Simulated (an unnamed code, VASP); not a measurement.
# Cross-check of Ir (Ir(100) film of 2 layers) between VASP and the unnamed code, part 2 of 2

One calculation is typed for both programs; each brings its own data sets. How far apart do they land? The cell is taken from a series of runs on this material, whose earlier steps may have relaxed, scaled, displaced or heated it; both programs get it as it stands.

VASP 6.6.1 and the unnamed code.

So far: The starting structure; VASP: zone-centre phonons, PBE.

## (3) the unnamed code: zone-centre phonons, PBE

Level of this step: the unnamed code beside VASP: Kohn-Sham DFT, plane waves, PBE (unnamed code).

The unnamed code runs on its PAW soft_1 files.

The same cell, functional, mesh and smearing now go to the unnamed code, which takes its cutoff from its data sets.

input.yaml

```yaml
crystal:
  lattice:
    - [2.6597333852, 0.0, 0.0]
    - [0.0, 2.6597333852, 0.0]
    - [0.0, 0.0, 27.6400002288]
  atoms:
    - { symbol: Ir, position: [0.0, 0.0, 0.2009236555] }
    - { symbol: Ir, position: [0.5, 0.5, 0.2665148356] }
  periodic: [true, true, false]
kpoints:
  mp_grid: { grid: [6, 6, 1] }
hamiltonian:
  xc: pbe
  pseudopotentials: { kind: paw, paw: { folder: soft_1 } }
scf:
  occupations: { method: methfessel_paxton, width: 0.2 }
output:
  eigenvalues: true
phonons:
  method: dfpt
  qmesh: [2, 2, 1]
  temperatures: { t_max: 1000, t_step: 50 }
  qpath:
    path: [[0.0, 0.0, 0.0], [0.0, 0.5, 0.0], [0.5, 0.5, 0.0], [0.0, 0.0, 0.0]]
    npoints: 10
```

Started as:

```bash
$ dft run input.yaml --threads 4 --pin off --max-ram 20480MiB --backend cpu --events-out ev --progress --plain --runs-dir out
```

Numbers of over 12 decimals in the logs are rounded to 6 here.

What it wrote:

```text
Warning: crystal.symmetry: narrowed to the stabiliser of the run's FFT grids — unitary ops 16 → 8. A phonons.method: dfpt run fills in the rows of the dynamical matrix that it does not solve by its symmetry operations, which is exact only for operations that map its FFT grids onto themselves: filled in by any other, the frequencies could depend on the order in which like atoms are typed, or, by more than the grids' own error, on where the crystal sits among the grids' points. Excluded: 8 operations. The run can therefore solve more perturbations, solve them on more k-points, or both, and cost more. [rest of the remark cut]
Engine: dft, aarch64-unknown-linux-gnu
Pseudopotentials: kind: paw
Pseudopotential: Ir, paw, valence charge 17, recommended cutoff 420 eV (normal), soft_1/Ir.paw
Functional definition: PBE
  parameter kappa = 0.804
  parameter beta = 0.066725
  exchange = pbe_x(kappa = kappa, mu = beta*pi^2/3)
  correlation = pbe_c(beta = beta)
Crystal: 2 atoms, lattice volume = 195.530 Å³
Basis set: ecut = 420 eV, 3841 PW (Γ), exchange–correlation on 36×36×384 points (8 copies of the dense FFT grid, shifted against one another)
Bands: 21, of which v1, the nominal top of the filled ones, is band 17 counted from 1 (16 counted from 0)
Symmetry: 16 space group operations
k-points: 10 of 36 (irreducible under 8 space group operations)
Non-local potential: Ir, projectors of the file, l = 0: 3, l = 1: 2, l = 2: 2, l = 3: 1
PAW form: soft (Blöchl's): semilocal exchange-correlation on the pseudo side does not see the compensation charge
PAW one-centre angular grid: Ir, 590 points (default); XC on 64 Gauss nodes
Initial density: superposition of atomic densities (neutral atoms: chi_scale 0, normalization atom)
Initial wavefunctions: pseudopotential atomic-orbital guess
Functional: x = pbe(κ = 0.804, μ = 0.219515), c = pbe(β = 0.066725)
SCF iter   1: F=—  HF=-23871.392666 eV  |F-HF|=—  |Δ(HF+E_count)|=         —  Δρ=1.70e-2  dr2=1.58e0  ethr=3.10e-3  ⟨swp⟩=12.8  Hψ=1813  notcnv=0
preconditioner: auto → LDOS  [metal: Δε(μ)=0.038 eV  Ē_g=6.562 eV  σ=0.200 eV  W_gap=0.16  n_scr=16 (ndim 8)  ℏωp=11.3 eV  f_vac=0.775  D(μ)=6.00/eV (n_scr^D=20)  β→1.0]
SCF iter   2: F=—  HF=-23871.625305 eV  |F-HF|=—  |Δ(HF+E_count)|=   2.33e-1  S|Δr|=    0.00e0  Δρ=2.04e-2  dr2=2.39e0  ethr=3.10e-3  ⟨swp⟩=4.4  Hψ=706  notcnv=0  defer=1
SCF iter   3: F=—  HF=-23871.051765 eV  |F-HF|=—  |Δ(HF+E_count)|=   5.74e-1  S|Δr|=    0.00e0  Δρ=5.44e-3  dr2=1.13e-1  ethr=3.10e-3  ⟨swp⟩=3.4  Hψ=523  notcnv=0  defer=1
SCF iter   4: F=—  HF=-23871.038592 eV  |F-HF|=—  |Δ(HF+E_count)|=   1.32e-2  S|Δr|=    0.00e0  Δρ=1.69e-3  dr2=6.46e-3  ethr=3.34e-4  ⟨swp⟩=3.1  Hψ=503  notcnv=0  defer=1
SCF iter   5: F=—  HF=-23871.037404 eV  |F-HF|=—  |Δ(HF+E_count)|=   1.19e-3  S|Δr|=    0.00e0  Δρ=4.86e-4  dr2=8.44e-4  ethr=1.90e-5  ⟨swp⟩=3.7  Hψ=493  notcnv=0  defer=1
SCF iter   6: F=—  HF=-23871.037423 eV  |F-HF|=—  |Δ(HF+E_count)|=   1.92e-5  S|Δr|=    0.00e0  Δρ=3.11e-4  dr2=1.44e-4  ethr=2.48e-6  ⟨swp⟩=3.5  Hψ=453  notcnv=0  defer=1
SCF iter   7: F=—  HF=-23871.037377 eV  |F-HF|=—  |Δ(HF+E_count)|=   4.62e-5  S|Δr|=    0.00e0  Δρ=6.07e-5  dr2=9.51e-6  ethr=4.24e-7  ⟨swp⟩=3.9  Hψ=493  notcnv=0  defer=1
SCF iter   8: F=—  HF=-23871.037386 eV  |F-HF|=—  |Δ(HF+E_count)|=   8.28e-6  S|Δr|=    0.00e0  Δρ=2.04e-5  dr2=7.12e-7  ethr=2.80e-8  ⟨swp⟩=3.6  Hψ=498  notcnv=0  defer=1
SCF iter   9: F=—  HF=-23871.037382 eV  |F-HF|=—  |Δ(HF+E_count)|=   3.43e-6  S|Δr|=    0.00e0  Δρ=8.24e-6  dr2=1.58e-7  ethr=2.09e-9  ⟨swp⟩=3.8  Hψ=419  notcnv=0  defer=1
SCF iter  10: F=—  HF=-23871.037382 eV  |F-HF|=—  |Δ(HF+E_count)|=   2.91e-8  S|Δr|=    0.00e0  Δρ=1.31e-6  dr2=3.25e-9  ethr=4.64e-10  ⟨swp⟩=3.7  Hψ=509  notcnv=0  defer=1
SCF iter  11: F=—  HF=-23871.037382 eV  |F-HF|=—  |Δ(HF+E_count)|=   3.24e-9  S|Δr|=    0.00e0  Δρ=4.83e-7  dr2=3.41e-10  ethr=9.55e-12  ⟨swp⟩=4.2  Hψ=520  notcnv=0  defer=1
SCF iter  12: F=-23871.037382 eV  HF=-23871.037382 eV  |F-HF|=3.06e-10  |Δ(HF+E_count)|=  5.28e-10  S|Δr|=    0.00e0  Δρ=9.85e-8  dr2=7.32e-12  ethr=1.00e-12  ⟨swp⟩=16.6  Hψ=2313  notcnv=0
SCF 1 converged in 12 iterations: F = -23871.037382 eV  dr2 = 7.32e-12
  greatest PAW one-centre occupation: 1.000 electrons in one spin orbital (limit 2), on the Ir atom at site 1 (counted from 0), in its partial waves of l = 0
NSCF: frozen V_eff on 10 k-points
WARN: eigensolver did not converge (k=7): 1 band(s) unlocked after 2 eigensolves, warm-restarted (20 sweeps on the last) at ethr=1.50e-12 eV (storage-precision floor; scheduled 1.00e-12 eV) (lowest unlocked band 20, counted from 0; max residual 2.96e-3 eV among the unlocked bands, 2.96e-3 eV over every band; other slots of this pass that fall short are told together in one closing line; warning suppressed until the next SCF loop or pass starts)
WARN: eigensolver did not converge in 2 slots of this pass, the one above among them; of largest residual over every band (k=7): 1 band(s) unlocked (lowest unlocked band 20, counted from 0; max residual 2.96e-3 eV among the unlocked bands, 2.96e-3 eV over every band); of lowest unlocked band (k=7): band 20
NSCF: frozen V_eff on 16 k-points
DFPT response loops at q = (0, 0, 0) (fractional): preconditioner auto → none (partly filled bands, converged f_vac=0.777); β = 0.50; Broyden in place of MSR1
NSCF: frozen V_eff on 32 k-points
DFPT response loops at q = (0, -0.5, 0) (fractional): mixed as the last ones told, above
NSCF: frozen V_eff on 32 k-points
DFPT response loops at q = (-0.5, -0.5, 0) (fractional): mixed as the last ones told, above
SCF converged after 12 iterations
Stability not checked: this state was not tested for a lower state beside it, because cold or Methfessel-Paxton smearing, or corrected tetrahedra, fill the levels in a way that the test cannot read (fill_not_monotonic; see scf.lower_state_search)
Free energy (F): -23871.037382 eV
Harris-Foulkes:  -23871.037382 eV  (|F-HF|=3.06e-10)
Internal energy: -23871.015634 eV  (E = F + TS)
E sigma→0 (E₀):  -23871.031945 eV
Entropy (-TS):   -0.021749 eV (-10.874 meV/atom)
Fermi energy:    -5.875599 eV
--- Per-component energies (eV) ---
  E_band       = -1214.493574
  E_kinetic    = 1077.715609
  E_local      = -87484.955782  (includes V_loc(G=0)·N_el)
  E_nonlocal   = 381.276417
  E_hartree    = 42941.316416
  E_xc         = -457.514959
  E_vxc        = -509.227219  (∫ρ·V_xc dr)
  E_paw        = -18530.847243  (= ΣΔE_a)
  E_vpaw       = -561.936316  (= ΣTr[D̂ρ^β])
  E_aug_tail   = 0.000703  (compensation charges beyond the density's cutoff)
  E_ewald      = 38201.993206
  E_smearing   = -0.021749  (= −TS)
  E_closure    = -0.000000  (closes the sum)
  Σ components = -23871.037382   (vs F -23871.037382, Δ=0.00e0)
--- Band table (eV; the first three rows and the last of 10) ---
  k-point 0: bands = [... 13 lower, -8.0535, -7.3497, -7.2170, -5.8570, -4.7756, -4.7756, -4.4464, -3.9695]
  k-point 1: bands = [... 13 lower, -8.0263, -7.3054, -6.7368, -6.5733, -6.0748, -4.9746, -4.4785, -1.9359]
  k-point 2: bands = [... 13 lower, -8.2011, -8.0569, -7.8846, -5.8308, -5.4072, -4.5490, -4.4288, 0.0507]
  k-point 9: bands = [... 13 lower, -6.6286, -5.6213, -5.6213, -3.3329, -3.3329, -0.7404, -0.7404, 4.5113]
--- Phonons (Γ-DFPT): 4 representative perturbations + reference (Σ response iterations 23) ---
  ASR residual: 8.534e-5 → 0.000e0 eV/Å²; symmetrization residual: 1.283e-5 eV/Å²
  The last average, over the group as it would stand without the narrowing to the FFT grids, took up to 1.776e-15 eV/Å² of the zone centre's force constants
  ASR residual per site (eV/Å²): 8.53e-5 8.47e-5
  Γ frequencies (cm⁻¹): 0.00 0.00 0.00 155.70 155.70 174.98
--- Phonons (arbitrary-q DFPT): 3 irreducible q on the 2×2×1 mesh ---
  q = [0.0000, 0.0000, 0.0000] (star 1, of the zone-centre solve; hermiticity 2.37e-6, symmetrization 5.28e-13, taken by the last average 1.64e-16): -0.00 0.00 0.00 155.70 155.70 174.98
  q = [0.0000, -0.5000, 0.0000] (star 2, 6 solved perturbations on 16 of 36 k-point pairs; hermiticity 1.56e-6, symmetrization 2.45e-9, taken by the last average 9.55e-8): 93.98 93.98 106.01 106.01 195.02 195.02
  q = [-0.5000, -0.5000, 0.0000] (star 1, 4 solved perturbations in 52 linear systems a pass and spin channel, the states on 16 of 36 k-point pairs; hermiticity 1.60e-6, symmetrization 2.36e-9, taken by the last average 1.98e-8): 153.11 153.11 161.97 161.97 168.84 168.84
  sum rule: each row above includes the acoustic sum rule's correction from the zone centre's row sums; it moved no ω² by more than (0.35 cm⁻¹)²
  mesh force constants: q→R imaginary residual 1.94e-17; ASR residual 8.534e-5 → 0.000e0 eV/Å²; symmetrization residual 3.553e-15 eV/Å²
  interpolated dispersion: 31 rows × 6 modes
  density of states and harmonic sums: on the 24×24×1 q-mesh, interpolated from the force constants of a 2×2×1 supercell (no non-analytic term)
  largest difference from the sums on the solved wave vectors: F 1.80e-1 eV, S 2.45e-4 and C_V 6.42e-5 eV/K
  zero-point energy: 0.048973 eV/cell   skipped modes (ω ≤ 0): 3   left out of the sums: 8.68e-4 of the cell's modes: C_V's classical limit lies that fraction below 3 k_B per atom; for a crystal, a wire or a layer, F and S can be off by more, and a phonons.interpolated_qmesh denser along its periods is the remedy for the sampling
```

Run time: 33 s. Hardware: 4 threads of Arm Neoverse V1, shared host; peak memory 0.68 GiB.

## (4) Comparison

Known differences besides the potentials themselves: the unnamed code cuts the interaction across the vacuum, VASP repeats the sheet without a dipole correction; VASP's run holds the zone centre alone; the data sets hold 34 valence electrons in the unnamed code (on its PAW soft_1 files) and 18 in VASP; the cutoff is 420 eV in the unnamed code and 500 eV in VASP. Total energies have different zeros and are not compared.

Both answers:

```tsv
quantity	unnamed code	VASP	difference
optical mode 1 to 2 (cm⁻¹)	155.7	155.9	-0.14 %
optical mode 3 (cm⁻¹)	175.0	176.3	-0.72 %
```

Modes are paired by rising frequency, not by their patterns, so a pair may set unlike modes beside each other; they are those without the splitting of longitudinal modes. Where the cell holds vacuum, a pressure given here is an average over it and none of the material.

## (5) Summary of results

- r.m.s. difference of the optical zone-centre modes, each program's sorted by frequency (zone-centre phonons, PBE): 0.76 cm⁻¹
- difference in optical mode 3 (zone-centre phonons, PBE): -0.7 %

In words: The r.m.s. difference of the optical zone-centre modes, each program's sorted by frequency is 0.76 cm⁻¹ (zone-centre phonons, PBE). The data sets hold unlike numbers of valence electrons (34 in the unnamed code and 18 in VASP), so part of the differences may come from the potentials. Among the rows given in per cent, the largest difference of the zone-centre phonons, PBE pair is in optical mode 3, -0.7 %. Such differences can come from data sets, numerical settings and the points named under the comparisons, not from the functional's error against experiment.

[Lines on the potential files, build, host, timing and source positions are cut from VASP's logs without a mark.]

[Logs are printed without paths, hosts, clocks, repeated set-up lines and the standing remarks that a program may print on its own settings, such as how far it seeks lower states.]

[Hosts, paths, dates, database ids (printed as entryN), source tags and the programs' standing remarks are cut or masked in the printed files.]

[VASP runs that did not converge can be left out without a line of their own.]
